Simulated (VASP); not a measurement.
# Si (R-3m) in VASP: relaxation of the atoms with PBE

Aim: the relaxation of the atoms of Si with PBE.

Program: VASP 6.6.1. These are calculated values, not measurements. Logs are shortened: lines on timing, memory, paths and dates and some standing lists are left out, and cuts for length are marked.

## Step 1: The cell of the first run

Symmetry: R-3m, No. 166, trigonal system. Conventional cell: a = 3.799 Å, b = 3.799 Å, c = 10.159 Å, α = 90.00°, β = 90.00°, γ = 120.00°. Si (site symmetry 3m) has 4 Si at 2.35 to 2.54 Å within 3.1 Å.

## Step 2: Relaxation of the atoms, PBE

Contents of INCAR:

```
PREC = Accurate
ENCUT = 450
EDIFF = 1E-7
ISMEAR = 0
SIGMA = 0.01
LREAL = F
LASPH = T
NELM = 120
ALGO = Normal
ISIF = 2
LWAVE = F
LCHARG = F
GGA = PE
IBRION = 2
NSW = 80
EDIFFG = -5E-4
GGA_COMPAT = F
NELMIN = 4
```

Contents of KPOINTS:

```
Automatic mesh
0
Gamma
  12 12 12
```

Contents of POSCAR:

```
Si
1.0
    0.1643168383      2.8505816382      2.8505816382
    2.8505816382      0.1643168383      2.8505816382
    2.8505816382      2.8505816382      0.1643168383
Si
2
Direct
    0.0000000000      0.0000000000      0.0000000000
    0.2500000000      0.2500000000      0.2500000000
```

Potentials or basis: VASP PAW PBE potentials, release 64 (Si).

Started as:

```console
cat potpaw_PBE.64/Si/POTCAR > POTCAR
mpirun -np 1 vasp_std > vasp.out
```

OUTCAR:

```text
PREC = Accurate
   ENCUT = 450
   EDIFF = 1E-7
   ISMEAR = 0
   LREAL = F
   LASPH = T
   NELM = 120
   ISIF = 2
   GGA = PE
   IBRION = 2
   NSW = 80
   EDIFFG = -5E-4
   NELMIN = 4

 ion  position               nearest neighbor table
   1  0.000  0.000  0.000-   2 2.35   2 2.35   2 2.35   2 2.54
   2  0.250  0.250  0.250-   1 2.35   1 2.35   1 2.35   1 2.54

  LATTYP: Found a trigonal (rhomboedric) cell.
 ALAT       =     4.0346785963
 COS(alpha) =     0.5567183500

  Lattice vectors:

 A1 = (   0.1643168383,   2.8505816382,   2.8505816382)
 A2 = (   2.8505816382,   0.1643168383,   2.8505816382)
 A3 = (   2.8505816382,   2.8505816382,   0.1643168383)

Analysis of symmetry for initial positions (statically):
=====================================================================
 Subroutine PRICEL returns:
 Original cell was already a primitive cell.

 Routine SETGRP: Setting up the symmetry group for a
 trigonal (rhombohedral) supercell.

 Subroutine GETGRP returns: Found 12 space group operations
 (whereof  6 operations were pure point group operations)
 out of a pool of 12 trial point group operations.

The static configuration has the point symmetry C_3v.
 The point group associated with its full space group is D_3d.

Analysis of symmetry for dynamics (positions and initial velocities):
=====================================================================
 Subroutine PRICEL returns:
 Original cell was already a primitive cell.

 Routine SETGRP: Setting up the symmetry group for a
 trigonal (rhombohedral) supercell.

 Subroutine GETGRP returns: Found 12 space group operations
 (whereof  6 operations were pure point group operations)
 out of a pool of 12 trial point group operations.

The dynamic configuration has the point symmetry C_3v.
 The point group associated with its full space group is D_3d.

 Subroutine INISYM returns: Found 12 space group operations
 (whereof  6 operations are pure point group operations),
 and found     1 'primitive' translations

----------------------------------------------------------------------------------------

                                     Primitive cell

  volume of cell :      42.3254

  direct lattice vectors                    reciprocal lattice vectors
     0.164316838  2.850581638  2.850581638    -0.191346404  0.180917716  0.180917716
     2.850581638  0.164316838  2.850581638     0.180917716 -0.191346404  0.180917716
     2.850581638  2.850581638  0.164316838     0.180917716  0.180917716 -0.191346404

  length of vectors
     4.034678596  4.034678596  4.034678596     0.319493170  0.319493170  0.319493170

  position of ions in fractional coordinates (direct lattice)
     0.000000000  0.000000000  0.000000000
     0.250000000  0.250000000  0.250000000

  ion indices of the primitive-cell ions
   primitive index   ion index
                 1           1
                 2           2

----------------------------------------------------------------------------------------

 KPOINTS: Automatic mesh

Automatic generation of k-mesh.
 Grid dimensions read from file:
 generate k-points for:   12   12   12

 Generating k-lattice:

  Cartesian coordinates                     Fractional coordinates (reciprocal lattice)
    -0.015945534  0.015076476  0.015076476     0.083333333  0.000000000  0.000000000
     0.015076476 -0.015945534  0.015076476     0.000000000  0.083333333  0.000000000
     0.015076476  0.015076476 -0.015945534     0.000000000  0.000000000  0.083333333

  Length of vectors
     0.026624431  0.026624431  0.026624431

  Shift w.r.t. Gamma in fractional coordinates (k-lattice)
     0.000000000  0.000000000  0.000000000

 Subroutine IBZKPT returns following result:
 ===========================================

 Found    189 irreducible k-points:

 Following reciprocal coordinates:
            Coordinates               Weight
  0.000000  0.000000  0.000000      1.000000
  0.083333 -0.000000 -0.000000      6.000000
  0.166667  0.000000  0.000000      6.000000
  0.250000 -0.000000 -0.000000      6.000000
  0.333333  0.000000 -0.000000      6.000000
  0.416667  0.000000  0.000000      6.000000
[... 16 lines left out ...]
  0.500000  0.166667  0.000000     12.000000
 -0.416667  0.166667  0.000000     12.000000
 [... further k-points ...]
   k-points           NKPTS =    189   k-points in BZ     NKDIM =    189   number of bands    NBANDS=      8
   number of dos      NEDOS =    301   number of ions     NIONS =      2
   total plane-waves  NPLWV =  21952
   dimension x,y,z NGX =    28 NGY =   28 NGZ =   28
   dimension x,y,z NGXF=    56 NGYF=   56 NGZF=   56
   ions per type =               2
   NGX,Y,Z   is equivalent  to a cutoff of  11.54, 11.54, 11.54 a.u.
   NGXF,Y,Z  is equivalent  to a cutoff of  23.07, 23.07, 23.07 a.u.
 SYSTEM =  unknown system
   PREC   = accura    normal or accurate (medium, high low for compatibility)
   ISTART =      0    job   : 0-new  1-cont  2-samecut
   ICHARG =      2    charge: 1-file 2-atom 10-const
   ISPIN  =      1    spin polarized calculation?
   LNONCOLLINEAR =      F non collinear calculations
   LSORBIT =      F    spin-orbit coupling
   LASPH  =      T    aspherical Exc in radial PAW
   ENCUT  =  450.0 eV  33.07 Ry    5.75 a.u.   6.98  6.98  6.98*2*pi/ulx,y,z
   NELM   =    120;   NELMIN=  4; NELMDL= -5     # of ELM steps
   EDIFF  = 0.1E-06   stopping-criterion for ELM
   LREAL  =      F    real-space projection
   EDIFFG = -.5E-03   stopping-criterion for IOM
   NSW    =     80    number of steps for IOM
   IBRION =      2    ionic relax: 0-MD 1-quasi-New 2-CG
   NFREE  =      1    steps in history (QN), initial steepest desc. (CG)
   ISIF   =      2    stress and relaxation
   ISYM   =      2    0-nonsym 1-usesym 2-fastsym
   POTIM  = 0.5000    time-step for ionic-motion
   TEBEG  =    0.0;   TEEND  =   0.0 temperature during run
   PSTRESS=    0.0 pullay stress
   NELECT =       8.0000    total number of electrons
   NUPDOWN=      -1.0000    fix difference up-down
   EMIN   =  10.00;   EMAX   =-10.00  energy-range for DOS
   EFERMI =   0.00;   METHOD = LEGACY
   ISMEAR =     0;   SIGMA  =   0.01  broadening in eV -4-tet -1-fermi 0-gaus
   EFERMI_NEDOS =   21; number of points for ismear=-14 and -15
   IALGO  =     38    algorithm
   IMIX   =      4    mixing-type and parameters
     AMIX     =   0.40;   BMIX     =  1.00
     AMIX_MAG =   1.60;   BMIX_MAG =  1.00
  volume/ion in A,a.u.               =      21.16       142.81
  Fermi-wavevector in a.u.,A,eV,Ry     =   0.939517  1.775429 12.009744  0.882691
  Thomas-Fermi vector in A             =   2.066836
   LORBIT       =      0    0 simple, 1 ext, 2 COOP (PROOUT), +10 PAW based schemes
   GGA     = PE    functional components
   LHFCALC =     F    Hartree Fock is set to
   AEXX    =    0.0000 exact exchange contribution
   IVDW    =     0    specifies the selected vdW correction
   LEPSILON=     F    determine dielectric tensor
   LRPA    =     F    only Hartree local field effects (RPA)
 conjugate gradient relaxation of ions
 non-spin polarized calculation
 Gauss-broadening in eV      SIGMA  =   0.01
  energy-cutoff  :      450.00
  volume of cell :       42.33
 maximum number of plane-waves:       935
   NGX = 13   NGY = 13   NGZ = 13

--------------------------------------- Ionic step        1  -------------------------------------------

 number of electron       8.0000000 magnetization

 Free energy of the ion-electron system (eV)
  ---------------------------------------------------
  ext. energy  EPLUGINS =         0.00000000
  ---------------------------------------------------
  free energy    TOTEN  =       -10.72285464 eV

  energy without entropy =      -10.72285464  energy(sigma->0) =      -10.72285464

------------------------ aborting loop because EDIFF is reached ----------------------------------------

  FORCE on cell =-STRESS in cart. coord.  units (eV):
  Direction    XX          YY          ZZ          XY          YZ          ZX
  --------------------------------------------------------------------------------------
  -------------------------------------------------------------------------------------
  Total       -0.5391479     -0.5391479     -0.5391479     -1.2513137     -1.2513137     -1.2513137
  in kB      -20.4087910    -20.4087910    -20.4087910    -47.3669676    -47.3669676    -47.3669676
  external PRESSURE =     -20.4087910 kB  Pullay stress =       0.0000000 kB
[... 57 lines left out ...]
  energy  without entropy=      -10.7378549349  energy(sigma->0) =      -10.73785493

--------------------------------------- Ionic step        3  -------------------------------------------

 number of electron       8.0000001 magnetization

 Free energy of the ion-electron system (eV)
  ---------------------------------------------------
  ext. energy  EPLUGINS =         0.00000000
  ---------------------------------------------------
  free energy    TOTEN  =       -10.73786969 eV

  energy without entropy =      -10.73786969  energy(sigma->0) =      -10.73786969

 E-fermi :   5.6094     XC(G=0):  -9.1990

 val. band max:        5.5343585927   @ k =   0.0000   0.0000   0.0000
 cond. band min:       5.7237343405   @ k =   0.5000   0.5000   0.0000
 fundamental gap:      0.1893757479
 Fermi energy:         5.6093667960

 k-point     1 :       0.0000    0.0000    0.0000
  band No.  band energies     occupation
      1      -6.3074      2.00000
      2       4.8205      2.00000
      3       5.5344      2.00000
      4       5.5344      2.00000
      5       6.5443      0.00000
      6       8.1855      0.00000
      7       8.1855      0.00000
      8       8.7009      0.00000
[... 243 lines left out ...]
 k-point    24 :      -0.4167    0.1667    0.0000
  band No.  band energies     occupation
      1      -3.6674      2.00000
      2      -1.2615      2.00000
      3       2.4049      2.00000
      4       3.5549      2.00000
      5       7.0811      0.00000
      6       8.9452      0.00000
      7       9.6651      0.00000
      8      12.6298      0.00000

 [... further k-points ...]

------------------------ aborting loop because EDIFF is reached ----------------------------------------

  FORCE on cell =-STRESS in cart. coord.  units (eV):
  Direction    XX          YY          ZZ          XY          YZ          ZX
  --------------------------------------------------------------------------------------
  -------------------------------------------------------------------------------------
  Total       -0.7038212     -0.7038212     -0.7038212     -1.1288690     -1.1288690     -1.1288690
  in kB      -26.6423005    -26.6423005    -26.6423005    -42.7319723    -42.7319723    -42.7319723
  external PRESSURE =     -26.6423005 kB  Pullay stress =       0.0000000 kB
[... 17 lines left out ...]
  FREE ENERGIE OF THE ION-ELECTRON SYSTEM (eV)
  ---------------------------------------------------
  free  energy   TOTEN  =       -10.7378696875 eV

  energy  without entropy=      -10.7378696875  energy(sigma->0) =      -10.73786969

 reached required accuracy - stopping structural energy minimisation
```

Run time: 2.3 min. Hardware: 1 thread of Intel Xeon 8259CL, shared host; peak memory 0.18 GiB.

What came out:

```
Free energy               : -10.7379 eV
Energy gained by relaxing : 7.5 meV/atom
Ionic steps               : 3
Pressure after relaxing   : -2.7 GPa
Band gap on the k mesh    : 0.19 eV (least direct gap 1.01 eV)
```

Stress tensor (GPa, compression positive):
```
-2.66 -4.27 -4.27
-4.27 -2.66 -4.27
-4.27 -4.27 -2.66
```

The path:
| step | energy change (eV) | largest force (eV/Å) | pressure (GPa) |
| --- | --- | --- | --- |
| 1 | 0.0000 | 0.5431 | -2.04 |
| 2 | -0.0150 | 0.0178 | -2.65 |
| 3 | -0.0150 | 0.0001 | -2.66 |

Final structure:
```
CELL_PARAMETERS angstrom
0.16432 2.85058 2.85058
2.85058 0.16432 2.85058
2.85058 2.85058 0.16432
ATOMIC_POSITIONS crystal
Si 0.00266 0.00266 0.00266
Si 0.24734 0.24734 0.24734
```
